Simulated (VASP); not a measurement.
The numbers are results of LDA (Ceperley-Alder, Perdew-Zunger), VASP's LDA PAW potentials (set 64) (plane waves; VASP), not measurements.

The input files of a VASP run:

**POSCAR**
```
TiO2
1
    3.7496320000     0.0000000000     0.0000000000
    0.0000000000     3.7496320000     0.0000000000
    0.0000000000     0.0000000000    19.2030000000
Ti O
4 8
Direct
  0.0000000000   0.0000000000   0.7396240000
  0.0000000000   0.5000000000   0.3640940000
  0.5000000000   0.5000000000   0.4892730000
  0.5000000000   0.0000000000   0.6144460000
  0.0000000000   0.5000000000   0.4678180000
  0.0000000000   0.0000000000   0.3426390000
  0.5000000000   0.5000000000   0.3855490000
  0.0000000000   0.5000000000   0.2603760000
  0.5000000000   0.0000000000   0.7181690000
  0.5000000000   0.5000000000   0.5929910000
  0.0000000000   0.0000000000   0.6359060000
  0.5000000000   0.0000000000   0.5107270000
```

File KPOINTS:
```
Automatic mesh
0
gamma
 4 4 1
0 0 0
```

**INCAR**
```
! general
SYSTEM  = TiO2
PREC    = Accurate
ENCUT   = 280
LREAL   = .FALSE.
LASPH   = .TRUE.

! electronic loop
EDIFF   = 1E-6
NELM    = 100
ALGO    = Normal
LMAXMIX = 4

! smearing
ISMEAR  = 0
SIGMA   = 0.2

! ions
ISIF    = 2

! output
LWAVE   = .FALSE.
LCHARG  = .FALSE.

! other
LDIPOL  = .TRUE.
IDIPOL  = 3
DIPOL   = 0.5 0.5 0.51
```

POTCAR, in this order: Ti_sv O (LDA.64 set). Program: vasp_std.

The run wrote:

OUTCAR:
```
 ion  position               nearest neighbor table
   1  0.000  0.000  0.740-   9 1.92   9 1.92  11 1.99
   2  0.000  0.500  0.364-   7 1.92   7 1.92   6 1.92   6 1.92   8 1.99   5 1.99
   3  0.500  0.500  0.489-  12 1.92  12 1.92   5 1.92   5 1.92  10 1.99   7 1.99
   4  0.500  0.000  0.614-  10 1.92  10 1.92  11 1.92  11 1.92  12 1.99   9 1.99
   5  0.000  0.500  0.468-   3 1.92   3 1.92   2 1.99
   6  0.000  0.000  0.343-   2 1.92   2 1.92
   7  0.500  0.500  0.386-   2 1.92   2 1.92   3 1.99
   8  0.000  0.500  0.260-   2 1.99
   9  0.500  0.000  0.718-   1 1.92   1 1.92   4 1.99
  10  0.500  0.500  0.593-   4 1.92   4 1.92   3 1.99
  11  0.000  0.000  0.636-   4 1.92   4 1.92   1 1.99
  12  0.500  0.000  0.511-   3 1.92   3 1.92   4 1.99
  LATTYP: Found a simple tetragonal cell.
 ALAT       =     3.7496320000
 C/A-ratio  =     5.1213025705
 Subroutine PRICEL returns:
 Original cell was already a primitive cell.
 Subroutine GETGRP returns: Found  4 space group operations
The static configuration has the point symmetry C_2v.
The dynamic configuration has the point symmetry C_2v.
 Subroutine INISYM returns: Found  4 space group operations
 Subroutine IBZKPT returns following result:
 Found      9 irreducible k-points:

 Following reciprocal coordinates:
            Coordinates               Weight
  0.000000  0.000000  0.000000      1.000000
  0.250000  0.000000  0.000000      2.000000
  0.000000  0.250000  0.000000      2.000000
  0.500000  0.000000  0.000000      1.000000
  0.000000  0.500000  0.000000      1.000000
  0.250000  0.250000  0.000000      4.000000
  0.500000  0.250000  0.000000      2.000000
 -0.250000  0.500000  0.000000      2.000000
  0.500000  0.500000  0.000000      1.000000
   k-points           NKPTS =      9   k-points in BZ     NKDIM =      9   number of bands    NBANDS=     57
   number of dos      NEDOS =    301   number of ions     NIONS =     12
   total plane-waves  NPLWV =  43200
   dimension x,y,z NGX =    20 NGY =   20 NGZ =  108
...
```

File OSZICAR:
```
       N       E                     dE             d eps       ncg     rms          rms(c)
DAV:   1     0.101166911430E+04    0.10117E+04   -0.37923E+04  1187   0.114E+03
DAV:   2     0.165457472778E+02   -0.99512E+03   -0.96767E+03  1291   0.424E+02
DAV:   3    -0.129815549129E+03   -0.14636E+03   -0.14550E+03  1386   0.169E+02
DAV:   4    -0.142428329697E+03   -0.12613E+02   -0.12595E+02  1636   0.431E+01
DAV:   5    -0.143341578081E+03   -0.91325E+00   -0.91316E+00  1492   0.892E+00    0.434E+01
DAV:   6    -0.288189556983E+03   -0.14485E+03   -0.14055E+03  1763   0.137E+02    0.829E+01
DAV:   7    -0.113487734087E+03    0.17470E+03   -0.18626E+03  1739   0.117E+02    0.535E+01
DAV:   8    -0.119286018545E+03   -0.57983E+01   -0.53426E+02  1545   0.987E+01    0.217E+01
DAV:   9    -0.112605877237E+03    0.66801E+01   -0.50371E+01  1428   0.335E+01    0.141E+01
DAV:  10    -0.109348819411E+03    0.32571E+01   -0.13917E+01  1539   0.188E+01    0.855E+00
DAV:  11    -0.110548605328E+03   -0.11998E+01   -0.26784E+00  1396   0.531E+00    0.156E+01
DAV:  12    -0.110701390760E+03   -0.15279E+00   -0.80699E-02  1444   0.131E+00    0.174E+01
DAV:  13    -0.108742432997E+03    0.19590E+01   -0.28507E+00  1492   0.648E+00    0.676E+00
DAV:  14    -0.108377572225E+03    0.36486E+00   -0.19219E+00  1388   0.874E+00    0.753E+00
DAV:  15    -0.108292118223E+03    0.85454E-01   -0.37791E-01  1459   0.300E+00    0.750E+00
DAV:  16    -0.108130305634E+03    0.16181E+00   -0.26573E-01  1428   0.170E+00    0.506E+00
DAV:  17    -0.108342741024E+03   -0.21244E+00   -0.15037E+00  1354   0.306E+00    0.864E+00
DAV:  18    -0.108078816328E+03    0.26392E+00   -0.21499E+00  1425   0.283E+00    0.203E+00
DAV:  19    -0.108090631364E+03   -0.11815E-01   -0.11149E-01  1412   0.143E+00    0.128E+00
DAV:  20    -0.108088182738E+03    0.24486E-02   -0.24008E-02  1492   0.800E-01    0.104E+00
DAV:  21    -0.108086056333E+03    0.21264E-02   -0.71856E-03  1476   0.468E-01    0.103E+00
DAV:  22    -0.108083659882E+03    0.23965E-02   -0.32674E-03  1388   0.371E-01    0.682E-01
DAV:  23    -0.108083726799E+03   -0.66917E-04   -0.27878E-03  1395   0.425E-01    0.645E-01
DAV:  24    -0.108082816517E+03    0.91028E-03   -0.12171E-03  1436   0.155E-01    0.481E-01
DAV:  25    -0.108081972916E+03    0.84360E-03   -0.77491E-04  1468   0.139E-01    0.260E-01
DAV:  26    -0.108081932963E+03    0.39953E-04   -0.33700E-04  1467   0.137E-01    0.126E-01
DAV:  27    -0.108082007840E+03   -0.74877E-04   -0.22429E-04  1299   0.772E-02    0.817E-02
DAV:  28    -0.108082218435E+03   -0.21060E-03   -0.19598E-04  1427   0.768E-02    0.108E-01
DAV:  29    -0.108082219494E+03   -0.10592E-05   -0.73530E-05  1412   0.438E-02    0.454E-02
DAV:  30    -0.108082258441E+03   -0.38947E-04   -0.31707E-05  1338   0.341E-02    0.574E-02
DAV:  31    -0.108082274037E+03   -0.15596E-04   -0.22885E-05  1284   0.295E-02    0.146E-02
DAV:  32    -0.108082295548E+03   -0.21512E-04   -0.64319E-06  1170   0.136E-02    0.316E-02
DAV:  33    -0.108082299687E+03   -0.41390E-05   -0.30542E-06   862   0.787E-03    0.262E-02
DAV:  34    -0.108082299967E+03   -0.27960E-06   -0.38171E-06   964   0.120E-02
   1 F= -.10808230E+03 E0= -.10798669E+03  d E =-.191216E+00
```

OUTCAR:
```
------------------------ aborting loop because EDIFF is reached ----------------------------------------
  FORCE on cell =-STRESS in cart. coord.  units (eV):
  Direction    XX          YY          ZZ          XY          YZ          ZX
  --------------------------------------------------------------------------------------
  Total      -54.4947762    -58.3072078    -62.0573929      0.0000000      0.0000000      0.0000000
  in kB     -323.3844106   -346.0082476   -368.2627002      0.0000000      0.0000000      0.0000000
  external PRESSURE =    -345.8851195 kB  Pullay stress =       0.0000000 kB
  volume of cell :      269.99
      direct lattice vectors                 reciprocal lattice vectors
     3.749632000  0.000000000  0.000000000     0.266692838  0.000000000  0.000000000
     0.000000000  3.749632000  0.000000000     0.000000000  0.266692838  0.000000000
     0.000000000  0.000000000 19.203000000     0.000000000  0.000000000  0.052075197
 POSITION                                       TOTAL-FORCE (eV/Angst)
 -----------------------------------------------------------------------------------
      0.00000      0.00000     14.20300         0.000000      0.000000     -2.999387
      0.00000      1.87482      6.99170         0.000000      0.000000     -3.838628
      1.87482      1.87482      9.39551         0.000000      0.000000     -2.392222
      1.87482      0.00000     11.79921         0.000000      0.000000     -2.467356
      0.00000      1.87482      8.98351         0.000000      0.000000      1.149190
      0.00000      0.00000      6.57970         0.000000      0.000000     -0.030107
      1.87482      1.87482      7.40370         0.000000      0.000000      1.544701
      0.00000      1.87482      5.00000         0.000000      0.000000      2.855717
      1.87482      0.00000     13.79100         0.000000      0.000000      1.879609
      1.87482      1.87482     11.38721         0.000000      0.000000      1.027900
      0.00000      0.00000     12.21130         0.000000      0.000000      1.933146
      1.87482      0.00000      9.80749         0.000000      0.000000      1.337436
 -----------------------------------------------------------------------------------
    total drift:                               -0.000000      0.000000     -0.018137
  FREE ENERGIE OF THE ION-ELECTRON SYSTEM (eV)
  ---------------------------------------------------
  free  energy   TOTEN  =      -108.0822999670 eV

  energy  without entropy=     -107.8910836659  energy(sigma->0) =     -107.98669182
```
(Selected blocks of OUTCAR.)

At this cut-off the stress carries a Pulay error, which pulls relaxed volumes low. The cell holds a wide vacuum, so values per volume refer to the whole cell.

The cell is an unrelaxed slab cut from anatase, with vacuum. The cut is polar: one face ends in Ti with only three O neighbours, the other in O bound to a single Ti. The run ends metallic, unlike bulk anatase, and the large forces belong to this artificial termination and the low cut-off, not to a real TiO2 surface.
